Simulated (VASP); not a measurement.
Computed with PBEsol GGA, VASP's PBE PAW potentials (set 64) (plane waves; VASP).

VASP input:

**POSCAR**
```
SiO2
1
    5.0877257720     0.0000000000     0.0000000000
   -2.5438628860     4.4061002629     0.0000000000
    0.0000000000     0.0000000000     5.5684403698
Si O
3 6
Direct
  0.0000000000   0.5000000000   0.6666670000
  0.5000000000   0.0000000000   0.0000000000
  0.5000000000   0.5000000000   0.3333330000
  0.7917537415   0.5835074830   0.5000000000
  0.2082462585   0.7917537415   0.8333330000
  0.4164925170   0.2082462585   0.1666670000
  0.2082462585   0.4164925170   0.5000000000
  0.7917537415   0.2082462585   0.8333330000
  0.5835074830   0.7917537415   0.1666670000
```

INCAR:
```
ALGO=Normal
EDIFF=1E-7
ENCUT=520
GGA=PS
ICHARG=11
ISMEAR=0
LASPH=.True.
LCHARG=.False.
LORBIT=11
LREAL=.False.
LWAVE=.False.
NELM=100
PREC=Accurate
SIGMA=0.05
SYSTEM=SiO2
```

### KPOINTS
```
k-points along high-symmetry lines
10
Line-mode
Reciprocal
  0.000000   0.000000   0.000000 ! GAMMA
  0.500000   0.000000   0.000000 ! M

  0.500000   0.000000   0.000000 ! M
  0.333333   0.333333   0.000000 ! K

  0.333333   0.333333   0.000000 ! K
  0.000000   0.000000   0.000000 ! GAMMA

  0.000000   0.000000   0.000000 ! GAMMA
  0.000000   0.000000   0.500000 ! A

  0.000000   0.000000   0.500000 ! A
  0.500000   0.000000   0.500000 ! L

  0.500000   0.000000   0.500000 ! L
  0.333333   0.333333   0.500000 ! H

  0.333333   0.333333   0.500000 ! H
  0.000000   0.000000   0.500000 ! A

  0.500000   0.000000   0.500000 ! L
  0.500000   0.000000   0.000000 ! M

  0.333333   0.333333   0.500000 ! H
  0.333333   0.333333   0.000000 ! K
```

POTCAR, in this order: Si O (PBE.64 set). Program: vasp_std. Read from the step before: CHGCAR.

The resulting files:

File OSZICAR:
```
       N       E                     dE             d eps       ncg     rms          rms(c)
DAV:   1     0.298769315696E+03    0.29877E+03   -0.24683E+04  5220   0.151E+03
DAV:   2    -0.527063702338E+02   -0.35148E+03   -0.34093E+03  7061   0.319E+02
DAV:   3    -0.735901595831E+02   -0.20884E+02   -0.20800E+02  6100   0.886E+01
DAV:   4    -0.739121644605E+02   -0.32200E+00   -0.32147E+00  6502   0.116E+01
DAV:   5    -0.739178157790E+02   -0.56513E-02   -0.56490E-02  5995   0.150E+00
DAV:   6    -0.739180203819E+02   -0.20460E-03   -0.20458E-03  6731   0.246E-01
DAV:   7    -0.739180238799E+02   -0.34980E-05   -0.34979E-05  5995   0.345E-02
DAV:   8    -0.739180240260E+02   -0.14609E-06   -0.14609E-06  5715   0.581E-03
DAV:   9    -0.739180240300E+02   -0.40172E-08   -0.39828E-08  3859   0.112E-03
   1 F= -.73918024E+02 E0= -.73918024E+02  d E =-.205212E-10
```

OUTCAR:
```
 val. band max:        0.3458750499   @ k =   0.0000   0.0000   0.4444

 cond. band min:       5.8686464400   @ k =   0.0000   0.0000   0.0000



 k-point     1 :       0.0000    0.0000    0.0000
  band No.  band energies     occupation
      1     -18.9467      2.00000
      2     -17.4967      2.00000
      3     -17.4966      2.00000
      4     -16.8980      2.00000
      5     -16.8556      2.00000
      6     -16.8555      2.00000
      7      -8.2106      2.00000
      8      -8.2106      2.00000
      9      -5.3927      2.00000
     10      -5.0994      2.00000
     11      -5.0053      2.00000
     12      -5.0053      2.00000
     13      -2.5278      2.00000
     14      -2.5001      2.00000
     15      -2.5001      2.00000
     16      -2.2133      2.00000
     17      -1.3773      2.00000
     18      -1.3691      2.00000
     19      -1.3691      2.00000
     20      -0.6420      2.00000
     21      -0.6420      2.00000
     22      -0.1205      2.00000
     23      -0.1205      2.00000
     24       0.1505      2.00000
     25       5.8686      0.00000
     26       9.1141      0.00000
     27       9.1141      0.00000
     28       9.3541      0.00000
     29       9.3542      0.00000

 k-point     2 :       0.0556    0.0000    0.0000
  band No.  band energies     occupation
      1     -18.9384      2.00000
      2     -17.5083      2.00000
      3     -17.4960      2.00000
      4     -16.8978      2.00000
      5     -16.8567      2.00000
      6     -16.8562      2.00000
      7      -8.2155      2.00000
      8      -8.1884      2.00000
      9      -5.3901      2.00000
     10      -5.1254      2.00000
     11      -5.0205      2.00000
     12      -4.9673      2.00000
     13      -2.5364      2.00000
     14      -2.5234      2.00000
     15      -2.4923      2.00000
     16      -2.1709      2.00000
     17      -1.3981      2.00000
     18      -1.3852      2.00000
     19      -1.3689      2.00000
     20      -0.6588      2.00000
...
```

The density is held fixed in this step, so its total energy and stress have no physical meaning.

The structure comes from a computed database's SiO2 entry (P6_222); this is β-quartz, the high-temperature form. It was relaxed first and kept this symmetry; without thermal motion, β-quartz is unstable towards α-quartz.
